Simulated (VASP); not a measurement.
# ScAsS (P1) in VASP: single point with PBE

Aim: the single point of ScAsS with PBE.

Program: VASP 6.6.1. These are calculated values, not measurements. Logs are shortened: lines on timing, memory, paths and dates and some standing lists are left out, and cuts for length are marked.

## Step 1: The cell of the first run

The typed cell holds 6 atoms: a = 3.638 Å, b = 3.971 Å, c = 8.898 Å, α = 89.98°, β = 100.66°, γ = 90.03°.

## Step 2: Single point, PBE

The input, INCAR:

```
  PREC = Accurate
  ENCUT = 520
  EDIFF = 1E-7
  ISMEAR = 0
  SIGMA = 0.1
  LREAL = False
  LASPH = True
  NELM = 60
  ALGO = Normal
  ISIF = 2
  LWAVE = False
  LCHARG = True
  GGA = PE
  LELF = True
  LVHAR = True
  NBANDS = 31
```

The input, KPOINTS:

```
regular mesh
0
Gamma
  6 4 2
```

The input, POSCAR:

```
ScAsS
1.0
    3.6362802851      0.0163618650     -0.1064692967
   -0.0191408085      3.9704768334      0.0182253280
   -1.3887834667     -0.0445891748      8.7883463705
Sc As S
2 2 2
Direct
    0.1445313335      0.5179556870      0.0359685864
    0.3554955139      0.5182571319      0.4640578801
    0.5841276280      1.0225046911      0.9563215803
    0.9158260516      0.0226757483      0.5436574344
    0.2499746519      0.3194434296      0.7499935826
    0.7500448212      0.5991633120      0.2500009364
```

Potentials or basis: VASP PAW PBE potentials, release 64 (Sc_sv, As, S).

The run is started by

```console
> cat potpaw_PBE.64/Sc_sv/POTCAR potpaw_PBE.64/As/POTCAR potpaw_PBE.64/S/POTCAR > POTCAR
> mpirun -np 1 vasp_std > vasp.out
```

OUTCAR:

```text
PREC = Accurate
   ENCUT = 520
   EDIFF = 1E-7
   ISMEAR = 0
   LREAL = False
   LASPH = True
   NELM = 60
   ISIF = 2
   GGA = PE

 ion  position               nearest neighbor table
   1  0.145  0.518  0.036-   6 2.61   6 2.65   3 2.71   3 2.74   5 2.76   3 2.83   3 2.85
   2  0.355  0.518  0.464-   6 2.61   6 2.65   4 2.71   4 2.74   5 2.76   4 2.83   4 2.85
   3  0.584  0.023  0.956-   5 2.33   1 2.71   1 2.74   1 2.83   1 2.85
   4  0.916  0.023  0.544-   5 2.33   2 2.71   2 2.74   2 2.83   2 2.85
   5  0.250  0.319  0.750-   4 2.33   3 2.33   2 2.76   1 2.76
   6  0.750  0.599  0.250-   2 2.61   1 2.61   2 2.65   1 2.65

  LATTYP: Found a triclinic cell.
 ALAT       =     3.6378754423
 B/A-ratio  =     2.8587664239
 C/A-ratio  =     1.0914515522
 COS(alpha) =     0.0000833576
 COS(beta)  =     0.0004553576
 COS(gamma) =     0.5413708625

  Lattice vectors:

 A1 = (   3.6362802851,   0.0163618650,  -0.1064692967)
 A2 = (   5.8837771035,  -0.0118654448,   8.5754077771)
 A3 = (   0.0191408085,  -3.9704768334,  -0.0182253280)

Analysis of symmetry for initial positions (statically):
=====================================================================
 Subroutine PRICEL returns:
 Original cell was already a primitive cell.

 Routine SETGRP: Setting up the symmetry group for a
 triclinic supercell.

 Subroutine GETGRP returns: Found  1 space group operations
 (whereof  1 operations were pure point group operations)
 out of a pool of  2 trial point group operations.

The static configuration has the point symmetry C_1 .

Analysis of symmetry for dynamics (positions and initial velocities):
=====================================================================
 Subroutine PRICEL returns:
 Original cell was already a primitive cell.

 Routine SETGRP: Setting up the symmetry group for a
 triclinic supercell.

 Subroutine GETGRP returns: Found  1 space group operations
 (whereof  1 operations were pure point group operations)
 out of a pool of  2 trial point group operations.

The dynamic configuration has the point symmetry C_1 .

 Subroutine INISYM returns: Found  1 space group operations
 (whereof  1 operations are pure point group operations),
 and found     1 'primitive' translations

----------------------------------------------------------------------------------------

                                     Primitive cell

  volume of cell :     126.3022

  direct lattice vectors                    reciprocal lattice vectors
     3.636280285  0.016361865 -0.106469297     0.276279712  0.001131453  0.043665000
    -0.019140808  3.970476833  0.018225328    -0.001100902  0.251848544  0.001103826
    -1.388783467 -0.044589175  8.788346370     0.003349364 -0.000508578  0.114313754

  length of vectors
     3.637875442  3.970564798  8.897513115     0.279711265  0.251853369  0.114363942

  position of ions in fractional coordinates (direct lattice)
     0.144531333  0.517955687  0.035968586
     0.355495514  0.518257132  0.464057880
     0.584127628  0.022504691  0.956321580
     0.915826052  0.022675748  0.543657434
     0.249974652  0.319443430  0.749993583
     0.750044821  0.599163312  0.250000936

  ion indices of the primitive-cell ions
   primitive index   ion index
                 1           1
                 2           2
                 3           3
                 4           4
                 5           5
                 6           6

----------------------------------------------------------------------------------------

 KPOINTS: regular mesh

Automatic generation of k-mesh.
 Grid dimensions read from file:
 generate k-points for:    6    4    2

 Generating k-lattice:

  Cartesian coordinates                     Fractional coordinates (reciprocal lattice)
     0.046046619  0.000188576  0.007277500     0.166666667 -0.000000000 -0.000000000
    -0.000275226  0.062962136  0.000275956    -0.000000000  0.250000000  0.000000000
     0.001674682 -0.000254289  0.057156877     0.000000000  0.000000000  0.500000000

  Length of vectors
     0.046618544  0.062963342  0.057181971

  Shift w.r.t. Gamma in fractional coordinates (k-lattice)
     0.000000000  0.000000000  0.000000000

 Subroutine IBZKPT returns following result:
 ===========================================

 Found     28 irreducible k-points:

 Following reciprocal coordinates:
            Coordinates               Weight
  0.000000  0.000000  0.000000      1.000000
  0.166667 -0.000000 -0.000000      2.000000
  0.333333  0.000000 -0.000000      2.000000
  0.500000  0.000000  0.000000      1.000000
 -0.000000  0.250000  0.000000      2.000000
  0.166667  0.250000 -0.000000      2.000000
[... 16 lines left out ...]
 -0.333333  0.250000  0.500000      2.000000
 -0.166667  0.250000  0.500000      2.000000
 [... further k-points ...]
   k-points           NKPTS =     28   k-points in BZ     NKDIM =     28   number of bands    NBANDS=     31
   number of dos      NEDOS =    301   number of ions     NIONS =      6
   total plane-waves  NPLWV =  58800
   dimension x,y,z NGX =    28 NGY =   30 NGZ =   70
   dimension x,y,z NGXF=    56 NGYF=   60 NGZF=  140
   ions per type =               2   2   2
   NGX,Y,Z   is equivalent  to a cutoff of  12.80, 12.56, 13.08 a.u.
   NGXF,Y,Z  is equivalent  to a cutoff of  25.59, 25.12, 26.16 a.u.
 SYSTEM =  unknown system
   PREC   = accura    normal or accurate (medium, high low for compatibility)
   ISTART =      0    job   : 0-new  1-cont  2-samecut
   ICHARG =      2    charge: 1-file 2-atom 10-const
   ISPIN  =      1    spin polarized calculation?
   LNONCOLLINEAR =      F non collinear calculations
   LSORBIT =      F    spin-orbit coupling
   LASPH  =      T    aspherical Exc in radial PAW
   ENCUT  =  520.0 eV  38.22 Ry    6.18 a.u.   6.76  7.38 16.54*2*pi/ulx,y,z
   NELM   =     60;   NELMIN=  2; NELMDL= -5     # of ELM steps
   EDIFF  = 0.1E-06   stopping-criterion for ELM
   LREAL  =      F    real-space projection
   EDIFFG = 0.1E-05   stopping-criterion for IOM
   NSW    =      0    number of steps for IOM
   IBRION =     -1    ionic relax: 0-MD 1-quasi-New 2-CG
   NFREE  =      0    steps in history (QN), initial steepest desc. (CG)
   ISIF   =      2    stress and relaxation
   ISYM   =      2    0-nonsym 1-usesym 2-fastsym
   POTIM  = 0.5000    time-step for ionic-motion
   TEBEG  =    0.0;   TEEND  =   0.0 temperature during run
   PSTRESS=    0.0 pullay stress
   NELECT =      44.0000    total number of electrons
   NUPDOWN=      -1.0000    fix difference up-down
   EMIN   =  10.00;   EMAX   =-10.00  energy-range for DOS
   EFERMI =   0.00;   METHOD = LEGACY
   ISMEAR =     0;   SIGMA  =   0.10  broadening in eV -4-tet -1-fermi 0-gaus
   EFERMI_NEDOS =   21; number of points for ismear=-14 and -15
   IALGO  =     38    algorithm
   IMIX   =      4    mixing-type and parameters
     AMIX     =   0.40;   BMIX     =  1.00
     AMIX_MAG =   1.60;   BMIX_MAG =  1.00
  volume/ion in A,a.u.               =      21.05       142.05
  Fermi-wavevector in a.u.,A,eV,Ry     =   1.151919  2.176812 18.053818  1.326918
  Thomas-Fermi vector in A             =   2.288574
   LORBIT       =      0    0 simple, 1 ext, 2 COOP (PROOUT), +10 PAW based schemes
   GGA     = PE    functional components
   LHFCALC =     F    Hartree Fock is set to
   AEXX    =    0.0000 exact exchange contribution
   IVDW    =     0    specifies the selected vdW correction
   LEPSILON=     F    determine dielectric tensor
   LRPA    =     F    only Hartree local field effects (RPA)
 non-spin polarized calculation
 Gauss-broadening in eV      SIGMA  =   0.10
  energy-cutoff  :      520.00
  volume of cell :      126.30
 maximum number of plane-waves:      3423
   NGX = 13   NGY = 15   NGZ = 33

 number of electron      44.0000003 magnetization

 Free energy of the ion-electron system (eV)
  ---------------------------------------------------
  ext. energy  EPLUGINS =         0.00000000
  ---------------------------------------------------
  free energy    TOTEN  =       -36.03357411 eV

  energy without entropy =      -36.03284883  energy(sigma->0) =      -36.03321147

 E-fermi :   4.8007     XC(G=0):  -9.8920

 val. band max:        4.6648963516   @ k =   0.0000   0.0000   0.0000
 cond. band min:       4.9193959688   @ k =   0.0000   0.0000   0.0000
 fundamental gap:      0.2544996172
 Fermi energy:         4.8006619644

 k-point     1 :       0.0000    0.0000    0.0000
  band No.  band energies     occupation
      1     -45.0119      2.00000
      2     -45.0098      2.00000
      3     -23.7429      2.00000
      4     -23.7036      2.00000
      5     -23.6199      2.00000
      6     -23.6171      2.00000
[... 23 lines left out ...]
     30       7.5175      0.00000
     31       7.9241      0.00000

 k-point     2 :       0.1667   -0.0000   -0.0000
  band No.  band energies     occupation
      1     -45.0105      2.00000
      2     -45.0084      2.00000
      3     -23.7390      2.00000
      4     -23.7014      2.00000
      5     -23.6171      2.00000
      6     -23.6144      2.00000
[... 23 lines left out ...]
     30       7.6071      0.00000
     31       7.9355      0.00000

 k-point     3 :       0.3333    0.0000   -0.0000
  band No.  band energies     occupation
      1     -45.0076      2.00000
      2     -45.0057      2.00000
      3     -23.7315      2.00000
      4     -23.6981      2.00000
      5     -23.6394      2.00000
      6     -23.6327      2.00000
[... 23 lines left out ...]
     30       7.7729      0.00000
     31       7.9386      0.00000

 k-point     4 :       0.5000    0.0000    0.0000
  band No.  band energies     occupation
      1     -45.0062      2.00000
      2     -45.0043      2.00000
      3     -23.7279      2.00000
      4     -23.6982      2.00000
      5     -23.6606      2.00000
      6     -23.6544      2.00000
[... 635 lines left out ...]
     30       7.7320      0.00000
     31       8.1063      0.00000

 k-point    23 :      -0.3333    0.2500    0.5000
  band No.  band energies     occupation
      1     -45.0067      2.00000
      2     -45.0048      2.00000
      3     -23.7282      2.00000
      4     -23.6979      2.00000
      5     -23.6366      2.00000
      6     -23.6309      2.00000
[... 23 lines left out ...]
     30       7.6487      0.00000
     31       8.1182      0.00000

 k-point    24 :      -0.1667    0.2500    0.5000
  band No.  band energies     occupation
      1     -45.0096      2.00000
      2     -45.0076      2.00000
      3     -23.7353      2.00000
      4     -23.7017      2.00000
      5     -23.6357      2.00000
      6     -23.6331      2.00000
[... 23 lines left out ...]
     30       7.4694      0.00000
     31       7.8743      0.00000

 [... further k-points ...]

------------------------ aborting loop because EDIFF is reached ----------------------------------------

  FORCE on cell =-STRESS in cart. coord.  units (eV):
  Direction    XX          YY          ZZ          XY          YZ          ZX
  --------------------------------------------------------------------------------------
  -------------------------------------------------------------------------------------
  Total        0.0968102      0.1466046      0.2342770      0.0136735     -0.0021605     -0.0318121
  in kB        1.2280634      1.8597186      2.9718669      0.1734520     -0.0274059     -0.4035449
  external PRESSURE =       2.0198830 kB  Pullay stress =       0.0000000 kB

 VOLUME and BASIS-vectors are now :
 -----------------------------------------------------------------------------
  energy-cutoff  :      520.00
  volume of cell :      126.30
      direct lattice vectors                 reciprocal lattice vectors
     3.636280285  0.016361865 -0.106469297     0.276279712  0.001131453  0.043665000
    -0.019140808  3.970476833  0.018225328    -0.001100902  0.251848544  0.001103826
    -1.388783467 -0.044589175  8.788346370     0.003349364 -0.000508578  0.114313754

 POSITION                                       TOTAL-FORCE (eV/Angst)
 -----------------------------------------------------------------------------------
      0.46569      2.05729      0.31016        -0.000044     -0.001285     -0.017180
      0.63829      2.04285      4.04990         0.000102     -0.001589      0.017239
      0.79550      0.05627      8.34270         0.007575     -0.019415     -0.013203
      2.57474      0.08078      4.68076        -0.008017     -0.020841      0.013751
     -0.13872      1.23899      6.57041         0.000522      0.023781      0.000865
      2.36871      2.38009      2.12816        -0.000138      0.019349     -0.001471
 -----------------------------------------------------------------------------------
    total drift:                               -0.000007     -0.000185     -0.000002

  FREE ENERGIE OF THE ION-ELECTRON SYSTEM (eV)
  ---------------------------------------------------
  free  energy   TOTEN  =       -36.0335741085 eV

  energy  without entropy=      -36.0328488264  energy(sigma->0) =      -36.03321147
```

It took 71 s on 1 thread of AMD EPYC 9R45 (Zen 5), shared host; peak memory 0.25 GiB.

What came out:

| Property | Result |
| --- | --- |
| Free energy | -36.0336 eV |
| Pressure | 0.2 GPa |
| Largest force | 0.026 eV/Å |
| Band gap on the k mesh | 0.25 eV |

Forces in eV/Å, atoms in the order of the input:
```
Sc   0.000 -0.001 -0.017
Sc   0.000 -0.002  0.017
As   0.008 -0.019 -0.013
As  -0.008 -0.021  0.014
S    0.001  0.024  0.001
S    0.000  0.019 -0.001
```

Stress tensor (GPa, compression positive):
```
 0.12  0.02 -0.04
 0.02  0.19  0.00
-0.04  0.00  0.30
```
